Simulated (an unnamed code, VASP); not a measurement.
**Cross-check of In2O between VASP and the unnamed code**

One calculation is typed for both programs; each brings its own data sets. How far apart do they land? The cell is generated by rule, not measured, and may not be a known phase. The cell is taken from a series of runs on this material, whose earlier steps may have relaxed, scaled, displaced or heated it; both programs get it as it stands.

Main program and level: unnamed code; plane waves, with VASP 6.6.1 beside it; PBEsol.

The structure was built from a prototype and need not be the compound's stable phase.

## Step 1: Set-up

The structure is tetragonal, space group P4_122 (No. 91). Conventional cell: a = 5.024 Å, b = 5.024 Å, c = 10.048 Å, α = 90.00°, β = 90.00°, γ = 90.00°. O has 4 In at 2.13 to 2.22 Å nearest. In has 2 O at 2.13 Å nearest. In has 2 O at 2.22 Å nearest. Farther neighbours and most contacts between anions are not listed.

## Step 2: VASP: single point, PBEsol, pair 1

A single point takes one fixed geometry, so differences don't come from the geometry; what else differs is listed under the comparison.

Lines of VASP's logs that name or quote its potential files are left out.

File INCAR:

```
SYSTEM = In2O
PREC = Accurate
ENCUT = 600
EDIFF = 1E-06
NELM = 120
ISMEAR = 1
SIGMA = 0.2
LREAL = .FALSE.
ALGO = Normal
GGA = PS
NBANDS = 79
LORBIT = 11
LWAVE = .FALSE.
LCHARG = .FALSE.
ISIF = 2
LASPH = .TRUE.
GGA_COMPAT = .FALSE.
KPAR = 2
```

File POSCAR:

```
In2O
1.0
    5.0239327562      0.0000000000      0.0000000000
    0.0000000000      5.0239327562      0.0000000000
    0.0000000000      0.0000000000     10.0478655124
O In
4 8
Direct
    0.0000000000      0.0159237800      0.0000000000
    0.0000000000      0.9840762200      0.5000000000
    0.4840762200      0.5000000000      0.2500000000
    0.5159237800      0.5000000000      0.7500000000
    0.2505918944      0.2494081056      0.1250000000
    0.2494081056      0.2505918944      0.6250000000
    0.7505918944      0.7494081056      0.1250000000
    0.7494081056      0.7505918944      0.6250000000
    0.7505918944      0.2505918944      0.3750000000
    0.7494081056      0.2494081056      0.8750000000
    0.2505918944      0.7505918944      0.3750000000
    0.2494081056      0.7494081056      0.8750000000
```

File KPOINTS:

```
Automatic mesh
0
Gamma
8 8 4
0 0 0
```

The projector-augmented-wave data sets are O and In_d (PBE family, release 64).

Launch:

```bash
$ mpirun -np 2 vasp_std
```

Numbers of over 12 decimals in the logs are rounded to 6 here.

Log:

```text
[banner, memory and clock lines left out]
running    2 mpi-ranks, on    1 nodes
 distrk:  each k-point on    1 cores,    2 groups
 distr:  one band on    1 cores,    1 groups

 POSCAR found type information on POSCAR O In
 POSCAR found :  2 types and      12 ions
|                                                                             |
|               ----> ADVICE to this user running VASP <----                  |
|                                                                             |
|     You enforced a specific xc type in the INCAR file but a different       |
|     [... a line on the potential file left out ...]
|     I HOPE YOU KNOW WHAT YOU ARE DOING!                                     |
|                                                                             |

 LDA part: xc-table for (Slater+PW92), standard interpolation
 POSCAR, INCAR and KPOINTS ok, starting setup
 FFT: planning ... GRIDC
 FFT: planning ... GRID_SOFT
 FFT: planning ... GRID
 WAVECAR not read
 entering main loop
       N       E                     dE             d eps       ncg     rms          rms(c)
DAV:   1     0.174489165269E+04    0.17449E+04   -0.62558E+04  7236   0.242E+03
DAV:   2     0.324555188644E+03   -0.14203E+04   -0.13711E+04  7110   0.662E+02
DAV:   3    -0.907672491760E+01   -0.33363E+03   -0.31453E+03  7561   0.275E+02
DAV:   4    -0.565571599452E+02   -0.47480E+02   -0.45752E+02  9156   0.947E+01
DAV:   5    -0.580233139145E+02   -0.14662E+01   -0.14567E+01  8636   0.185E+01    0.204E+01
DAV:   6    -0.489283899589E+02    0.90949E+01   -0.44561E+01 10053   0.413E+01    0.255E+01
DAV:   7    -0.486971128038E+02    0.23128E+00   -0.83876E+00  8308   0.120E+01    0.629E+00
DAV:   8    -0.485456045858E+02    0.15151E+00   -0.20333E+00 10287   0.488E+00    0.288E+00
DAV:   9    -0.485073152347E+02    0.38289E-01   -0.25939E-01  9233   0.393E+00    0.156E+00
DAV:  10    -0.484781471556E+02    0.29168E-01   -0.90494E-02  9247   0.196E+00    0.374E-01
DAV:  11    -0.484803527545E+02   -0.22056E-02   -0.28384E-02  9411   0.663E-01    0.220E-01
DAV:  12    -0.484800998283E+02    0.25293E-03   -0.12116E-03 10388   0.174E-01    0.134E-01
DAV:  13    -0.484800215532E+02    0.78275E-04   -0.61803E-04 10557   0.114E-01    0.364E-02
DAV:  14    -0.484800131544E+02    0.83987E-05   -0.42640E-05  9421   0.495E-02    0.392E-02
DAV:  15    -0.484800121679E+02    0.98657E-06   -0.62753E-06  6873   0.157E-02
   1 F= -.48480012E+02 E0= -.48484478E+02  d E =0.133981E-01
```

OUTCAR, selected parts (step 2):

```text
ion  position               nearest neighbor table
   1  0.000  0.016  0.000-   5 2.13  10 2.13   7 2.22  12 2.22
   2  0.000  0.984  0.500-   8 2.13  11 2.13   9 2.22   6 2.22
   3  0.484  0.500  0.250-   5 2.13  11 2.13   9 2.22   7 2.22
   4  0.516  0.500  0.750-   8 2.13  10 2.13   6 2.22  12 2.22
   5  0.251  0.249  0.125-   1 2.13   3 2.13  10 3.55  11 3.55   7 3.55   7 3.55   7 3.55   7 3.55
                            12 3.55  12 3.55   9 3.55   9 3.55  10 3.56  11 3.56
   6  0.249  0.251  0.625-   2 2.22   4 2.22   9 3.55  12 3.55   8 3.55   8 3.55   8 3.55   8 3.55
                            11 3.55  10 3.55  10 3.55  11 3.55  12 3.56   9 3.56
   7  0.751  0.749  0.125-   1 2.22   3 2.22   9 3.55  12 3.55   5 3.55   5 3.55   5 3.55   5 3.55
                            10 3.55  10 3.55  11 3.55  11 3.55  12 3.56   9 3.56
   8  0.749  0.751  0.625-   2 2.13   4 2.13  10 3.55  11 3.55   6 3.55   6 3.55   6 3.55   6 3.55
                             9 3.55  12 3.55  12 3.55   9 3.55  10 3.56  11 3.56
   9  0.751  0.251  0.375-   2 2.22   3 2.22   6 3.55   7 3.55  11 3.55  11 3.55  11 3.55  11 3.55
                             8 3.55   5 3.55   5 3.55   8 3.55   7 3.56   6 3.56
  10  0.749  0.249  0.875-   1 2.13   4 2.13   5 3.55   8 3.55  12 3.55  12 3.55  12 3.55  12 3.55
                             6 3.55   6 3.55   7 3.55   7 3.55   5 3.56   8 3.56
  11  0.251  0.751  0.375-   2 2.13   3 2.13   5 3.55   8 3.55   9 3.55   9 3.55   9 3.55   9 3.55
                             6 3.55   7 3.55   7 3.55   6 3.55   5 3.56   8 3.56
  12  0.249  0.749  0.875-   1 2.22   4 2.22   6 3.55   7 3.55  10 3.55  10 3.55  10 3.55  10 3.55
                             8 3.55   8 3.55   5 3.55   5 3.55   7 3.56   6 3.56

  LATTYP: Found a simple tetragonal cell.
 ALAT       =     5.0239327562
 C/A-ratio  =     2.0000000000

 Subroutine GETGRP returns: Found  8 space group operations
 (whereof  2 operations were pure point group operations)

The static configuration has the point symmetry C_2 .
 The point group associated with its full space group is D_4 .

 Found     45 irreducible k-points:

   k-points           NKPTS =     45   k-points in BZ     NKDIM =     45   number of bands    NBANDS=     79

   dimension x,y,z NGX =    40 NGY =   40 NGZ =   80
   dimension x,y,z NGXF=    80 NGYF=   80 NGZF=  160

   ENCUT  =  600.0 eV  44.10 Ry    6.64 a.u.  10.03 10.03 20.07*2*pi/ulx,y,z

   NELECT =     128.0000    total number of electrons

 k-points in reciprocal lattice and weights: Automatic mesh
   0.00000000  0.00000000  0.00000000       0.004
   0.12500000  0.00000000  0.00000000       0.016
   0.25000000  0.00000000  0.00000000       0.016
   0.37500000  0.00000000  0.00000000       0.016
   0.50000000  0.00000000  0.00000000       0.008
   0.12500000  0.12500000  0.00000000       0.016
   0.25000000  0.12500000  0.00000000       0.031
   0.37500000  0.12500000  0.00000000       0.031
   0.50000000  0.12500000  0.00000000       0.016
[...]
0.50000000  0.37500000  0.50000000       0.016
   0.50000000  0.50000000  0.50000000       0.004

 average (electrostatic) potential at core
       1 -69.4908       2 -69.4908       3 -69.4908       4 -69.4908       5 -94.8004
       6 -94.6478       7 -94.6478       8 -94.8004       9 -94.6478      10 -94.8004
      11 -94.8004      12 -94.6478

 E-fermi :   6.2334

 k-point     1 :       0.0000    0.0000    0.0000
  band No.  band energies     occupation
    ...
     59       3.8637      2.00000
     60       4.4091      2.00000
     61       4.4171      2.00000
     62       6.1685      1.51817
     63       6.1685      1.51817
     64       6.9040     -0.00002
     65       7.0181     -0.00000
     66       7.5804     -0.00000
     67       7.5804     -0.00000
     68       7.7002     -0.00000
    ...

 k-point     2 :       0.1250    0.0000    0.0000
  band No.  band energies     occupation
    ...
     59       3.8465      2.00000
     60       4.5307      2.00000
     61       4.6418      2.00000
     62       6.0024      2.06926
     63       6.0081      2.06751
     64       7.0357     -0.00000
     65       7.1658     -0.00000
     66       7.3871     -0.00000
     67       7.4918     -0.00000
     68       7.6406     -0.00000
    ...

 k-point     3 :       0.2500    0.0000    0.0000
  band No.  band energies     occupation
    ...
     59       3.7128      2.00000
     60       4.8722      2.00000
     61       4.9053      2.00000
     62       5.8160      2.01196
     63       5.8244      2.01380
     64       7.1094     -0.00000
     65       7.2841     -0.00000
     66       7.2876     -0.00000
     67       7.3830     -0.00000
     68       7.5557     -0.00000
    ...

  Total        0.5055241      0.5055241      0.4975361      0.0000000      0.0000000     -0.0000000
  in kB        3.1936772      3.1936772      3.1432124      0.0000000      0.0000000     -0.0000000
  external PRESSURE =       3.1768556 kB  Pullay stress =       0.0000000 kB

  energy-cutoff  :      600.00
  volume of cell :      253.61
      direct lattice vectors                 reciprocal lattice vectors
     5.023932756  0.000000000  0.000000000     0.199047250  0.000000000  0.000000000
     0.000000000  5.023932756  0.000000000     0.000000000  0.199047250  0.000000000
     0.000000000  0.000000000 10.047865512     0.000000000  0.000000000  0.099523625

 POSITION                                       TOTAL-FORCE (eV/Angst)
 -----------------------------------------------------------------------------------
      0.00000      0.08000      0.00000         0.000000      0.155888     -0.000000
      0.00000      4.94393      5.02393         0.000000     -0.155888     -0.000000
      2.43197      2.51197      2.51197        -0.155888     -0.000000     -0.000000
      2.59197      2.51197      7.53590         0.155888     -0.000000     -0.000000
      1.25896      1.25301      1.25598         0.075358     -0.075358      0.000000
      1.25301      1.25896      6.27992        -0.033247      0.033247     -0.000000
      3.77092      3.76498      1.25598         0.033247     -0.033247      0.000000
      3.76498      3.77092      6.27992        -0.075358      0.075358      0.000000
      3.77092      1.25896      3.76795         0.033247      0.033247     -0.000000
      3.76498      1.25301      8.79188        -0.075358     -0.075358     -0.000000
      1.25896      3.77092      3.76795         0.075358      0.075358     -0.000000
      1.25301      3.76498      8.79188        -0.033247     -0.033247     -0.000000
 -----------------------------------------------------------------------------------
    total drift:                                0.000000     -0.000000      0.000000

  FREE ENERGIE OF THE ION-ELECTRON SYSTEM (eV)
  ---------------------------------------------------
  free  energy   TOTEN  =       -48.4800121679 eV

  energy  without entropy=      -48.4934102394  energy(sigma->0) =      -48.48447819

 total charge
# of ion       s       p       d       tot
------------------------------------------
    1        1.593   3.382   0.000   4.975
    2        1.593   3.382   0.000   4.975
    3        1.593   3.382   0.000   4.975
    4        1.593   3.382   0.000   4.975
    5        0.830   0.529   9.934  11.293
    6        0.874   0.481   9.912  11.267
    7        0.874   0.481   9.912  11.267
    8        0.830   0.529   9.934  11.293
    9        0.874   0.481   9.912  11.267
   10        0.830   0.529   9.934  11.293
   11        0.830   0.529   9.934  11.293
   12        0.874   0.481   9.912  11.267
--------------------------------------------------
tot         13.188  17.568  79.384 110.139

[... 3 further parts left out ...]
```

The run ends at a pressure of 0.32 GPa, with forces up to 0.16 eV/Å.

## Step 3: unnamed code: single point, PBEsol, pair 1

The unnamed code runs on its default PAW (the set named soft_2) files.

The same cell, functional, mesh and smearing now go to the unnamed code, which takes its cutoff from its data sets.

File input.yaml:

```yaml
crystal:
  lattice:
    - [5.0239327562, 0.0, 0.0]
    - [0.0, 5.0239327562, 0.0]
    - [0.0, 0.0, 10.0478655124]
  atoms:
    - { symbol: O, position: [0.0, 0.01592378, 0.0] }
    - { symbol: O, position: [0.0, -0.01592378, 0.5] }
    - { symbol: O, position: [0.48407622, 0.5, 0.25] }
    - { symbol: O, position: [0.51592378, 0.5, 0.75] }
    - { symbol: In, position: [0.2505918944, 0.2494081056, 0.125] }
    - { symbol: In, position: [0.2494081056, 0.2505918944, 0.625] }
    - { symbol: In, position: [0.7505918944, 0.7494081056, 0.125] }
    - { symbol: In, position: [0.7494081056, 0.7505918944, 0.625] }
    - { symbol: In, position: [0.7505918944, 0.2505918944, 0.375] }
    - { symbol: In, position: [0.7494081056, 0.2494081056, 0.875] }
    - { symbol: In, position: [0.2505918944, 0.7505918944, 0.375] }
    - { symbol: In, position: [0.2494081056, 0.7494081056, 0.875] }
kpoints:
  mp_grid: { grid: [8, 8, 4] }
hamiltonian:
  xc: pbesol
scf:
  occupations: { method: methfessel_paxton, width: 0.2 }
output:
  forces: true
  stress: true
  eigenvalues: true
```

Launch:

```bash
$ dft run input.yaml --threads 8 --pin off --max-ram 14336MiB --backend cpu --events-out ev --progress --plain --runs-dir out
```

Log:

```text
Engine: dft, x86_64-unknown-linux-gnu
Pseudopotentials: kind: paw
Pseudopotential: O, paw, valence charge 6, recommended cutoff 420 eV (normal), O.paw
Pseudopotential: In, paw, valence charge 13, recommended cutoff 420 eV (normal), In.paw
Functional definition: PBEsol
  exchange = pbesol_x
  correlation = pbesol_c
Crystal: 12 atoms, lattice volume = 253.607 Å³
Basis set: ecut = 420 eV, 5013 PW (Γ), exchange–correlation on 72×72×144 points (8 copies of the dense FFT grid, shifted against one another)
Bands: 77, of which v1, the nominal top of the filled ones, is band 64 counted from 1 (63 counted from 0)
Symmetry: 8 space group operations
Space group: P4122 (ITA 91), of the structure as read, at distance tolerance 6.3e-5 Å
k-points: 45 of 256 (time reversal used)
Non-local potential: O, projectors of the file, l = 0: 2, l = 1: 2, l = 2: 1
Non-local potential: In, projectors of the file, l = 0: 2, l = 1: 2, l = 2: 2, l = 3: 2
PAW form: soft (Blöchl's): semilocal exchange-correlation on the pseudo side does not see the compensation charge
PAW frozen core: O, regenerated for the run's functional, and the local potential with it (the file was generated under x = pbe(κ = 0.804, μ = 0.219515), c = pbe(β = 0.066725))
PAW frozen core: In, regenerated for the run's functional, and the local potential with it (the file was generated under x = pbe(κ = 0.804, μ = 0.219515), c = pbe(β = 0.066725))
PAW one-centre angular grid: O, 110 points (default); XC on 64 Gauss nodes
PAW one-centre angular grid: In, 590 points (default); XC on 64 Gauss nodes
Initial density: superposition of atomic densities (neutral atoms: chi_scale 0, normalization atom), corrected by the library's trained network
Initial wavefunctions: pseudopotential atomic-orbital guess
Functional: x = pbesol(κ = 0.804, μ = 0.123457), c = pbesol(β = 0.046)
SCF iter   1: F=—  HF=-46440.250549 eV  |F-HF|=—  |Δ(HF+E_count)|=         —  Δρ=1.10e-2  dr2=2.38e-1  ethr=1.77e-3  ⟨swp⟩=7.1  Hψ=12779  notcnv=0
preconditioner: auto → Kerker (q_TF=auto, 2.434 Å⁻¹)  [metal: Δε(μ)=0.048 eV  Ē_g=14.075 eV  σ=0.200 eV  W_gap=0.20  n_scr=54 (ndim 8)  ℏωp=26.4 eV  f_vac=0.000  D(μ)=5.15/eV (n_scr^D=38)]
SCF iter   2: F=—  HF=-46440.200550 eV  |F-HF|=—  |Δ(HF+E_count)|=   5.00e-2  S|Δr|=    0.00e0  Δρ=4.50e-3  dr2=4.32e-2  ethr=1.86e-4  ⟨swp⟩=2.0  Hψ=6690  notcnv=0
SCF iter   3: F=—  HF=-46440.193648 eV  |F-HF|=—  |Δ(HF+E_count)|=   6.90e-3  S|Δr|=    0.00e0  Δρ=1.18e-3  dr2=3.39e-3  ethr=3.38e-5  ⟨swp⟩=3.0  Hψ=6338  notcnv=0
SCF iter   4: F=—  HF=-46440.193410 eV  |F-HF|=—  |Δ(HF+E_count)|=   2.38e-4  S|Δr|=    0.00e0  Δρ=1.85e-4  dr2=9.90e-5  ethr=2.65e-6  ⟨swp⟩=1.6  Hψ=4799  notcnv=0
SCF iter   5: F=—  HF=-46440.193491 eV  |F-HF|=—  |Δ(HF+E_count)|=   8.10e-5  S|Δr|=    0.00e0  Δρ=4.08e-5  dr2=3.41e-6  ethr=7.73e-8  ⟨swp⟩=3.0  Hψ=6305  notcnv=0
SCF iter   6: F=—  HF=-46440.193492 eV  |F-HF|=—  |Δ(HF+E_count)|=   5.08e-7  S|Δr|=    0.00e0  Δρ=1.09e-5  dr2=3.74e-7  ethr=2.66e-9  ⟨swp⟩=2.0  Hψ=5903  notcnv=0
SCF iter   7: F=-46440.193492 eV  HF=-46440.193492 eV  |F-HF|=1.23e-8  |Δ(HF+E_count)|=   6.90e-8  S|Δr|=    0.00e0  Δρ=3.56e-6  dr2=4.19e-8  ethr=7.81e-11  ⟨swp⟩=10.4  Hψ=14250  notcnv=0
SCF 1 converged in 7 iterations: F = -46440.193492 eV  dr2 = 4.19e-8
  greatest PAW one-centre occupation: 0.987 electrons in one spin orbital (limit 2), on the In atom at site 11 (counted from 0), in its partial waves of l = 2
SCF converged after 7 iterations
Stability not checked: this state was not tested for a lower state beside it, because cold or Methfessel-Paxton smearing, or corrected tetrahedra, fill the levels in a way that the test cannot read (fill_not_monotonic; see scf.lower_state_search)
Free energy (F): -46440.193492 eV
Harris-Foulkes:  -46440.193492 eV  (|F-HF|=1.23e-8)
Internal energy: -46440.206716 eV  (E = F + TS)
E sigma→0 (E₀):  -46440.196798 eV
Entropy (-TS):   0.013224 eV (1.102 meV/atom)
Fermi energy:    8.859633 eV
--- Per-component energies (eV) ---
  E_band       = -327.771935
  E_kinetic    = 2637.053987
  E_local      = -10822.333668  (includes V_loc(G=0)·N_el)
  E_nonlocal   = 3148.856725
  E_hartree    = 4220.791444
  E_xc         = -1990.857497
  E_vxc        = -1162.183214  (∫ρ·V_xc dr)
  E_paw        = -33286.032767  (= ΣΔE_a)
  E_vpaw       = -2570.775288  (= ΣTr[D̂ρ^β])
  E_aug_tail   = 0.009674  (compensation charges beyond the density's cutoff)
  E_ewald      = -10349.722986
  E_core_change = 2.028372  (= ΣΔE_core)
  E_smearing   = 0.013224  (= −TS)
  E_closure    = -0.000000  (closes the sum)
  Σ components = -46440.193492   (vs F -46440.193492, Δ=0.00e0)
--- Forces (eV/Å), atoms counted from 1 ---
  atom   1  O     -0.00000000     0.16630852     0.00000000
  atom   2  O     -0.00000000    -0.16630852     0.00000000
  atom   3  O     -0.16630852     0.00000000     0.00000000
  atom   4  O      0.16630852     0.00000000     0.00000000
  atom   5  In     0.07429537    -0.07429537    -0.00000000
  atom   6  In    -0.03256771     0.03256771     0.00000000
  atom   7  In     0.03256771    -0.03256771     0.00000000
  atom   8  In    -0.07429537     0.07429537    -0.00000000
  atom   9  In     0.03256771     0.03256771     0.00000000
  atom  10  In    -0.07429537    -0.07429537     0.00000000
  atom  11  In     0.07429537     0.07429537     0.00000000
  atom  12  In    -0.03256771    -0.03256771     0.00000000
  max |Σ_I F_I| component: 1.39e-17 eV/Å
--- Stress (GPa, compression-positive) ---
        0.164426       0.000000       0.000000
        0.000000       0.164426       0.000000
        0.000000       0.000000       0.155729
  P = ⅓ Tr σ = 0.1615 GPa (1.615 kbar)
--- Band table (eV; the first three rows and the last of 45) ---
  k-point 0: bands = [... 60 lower, 7.0464, 8.7972, 8.7972, 9.5289, 9.6440, 10.2044, 10.2044, 10.3245, ... 9 higher]
  k-point 1: bands = [... 60 lower, 7.2708, 8.0488, 9.5789, 9.7060, 9.7179, 10.1103, 10.1279, 10.1490, ... 9 higher]
  k-point 2: bands = [... 60 lower, 7.5186, 7.5186, 9.7753, 9.7753, 9.9060, 9.9060, 10.0758, 10.0758, ... 9 higher]
  k-point 44: bands = [... 60 lower, 8.3758, 8.3758, 8.3915, 8.3915, 8.8140, 8.8140, 8.8539, 8.8539, ... 9 higher]
```

Wall time 6 s (8 threads of Intel Xeon Platinum 8488C (Sapphire Rapids), shared host); peak memory 1.4 GiB.

In the SCF lines HF is the Harris–Foulkes energy and dr2 the Hartree energy of the density residual, in eV; the loop may stop once dr2 is under the threshold and the program's other checks hold. Hψ counts applications of the Hamiltonian.

The run ends at a pressure of 0.16 GPa, with forces up to 0.17 eV/Å.

## Step 4: Side by side

Known differences besides the potentials themselves: the cutoff is 420 eV in the unnamed code and 600 eV in VASP; the unnamed code makes its cores anew for this functional, VASP keeps those of its PBE data sets. Total energies have different zeros and are not compared.

Compared:

```
      quantity  unnamed  VASP  difference
pressure (GPa)    0.16  0.32       -0.16
```

Forces on 7 of the 12 atoms, those with the largest forces and the largest differences (eV/Å; atoms numbered as in POSCAR):

```
atom       unnamed x, y, z          VASP x, y, z
  O1   0.000, 0.166, 0.000   0.000, 0.156, 0.000
  O2  0.000, -0.166, 0.000  0.000, -0.156, 0.000
  O3  -0.166, 0.000, 0.000  -0.156, 0.000, 0.000
  O4   0.166, 0.000, 0.000   0.156, 0.000, 0.000
 In5  0.074, -0.074, 0.000  0.075, -0.075, 0.000
 In8  -0.074, 0.074, 0.000  -0.075, 0.075, 0.000
In11   0.074, 0.074, 0.000   0.075, 0.075, 0.000
```

The forces differ by 3.5 meV/Å r.m.s., which is 5.4 % of the r.m.s. force of 0.065 eV/Å (both taken over all components).

(Continued in part 2 of 2.)

[Lines on the potential files, build, host, timing and source positions are cut from VASP's logs without a mark.]

[Logs are printed without paths, hosts, clocks, repeated set-up lines and the standing remarks that a program may print on its own settings, such as how far it seeks lower states.]

[Hosts, paths, dates, database ids (printed as entryN), source tags and the programs' standing remarks are cut or masked in the printed files.]

[VASP runs that did not converge can be left out without a line of their own.]
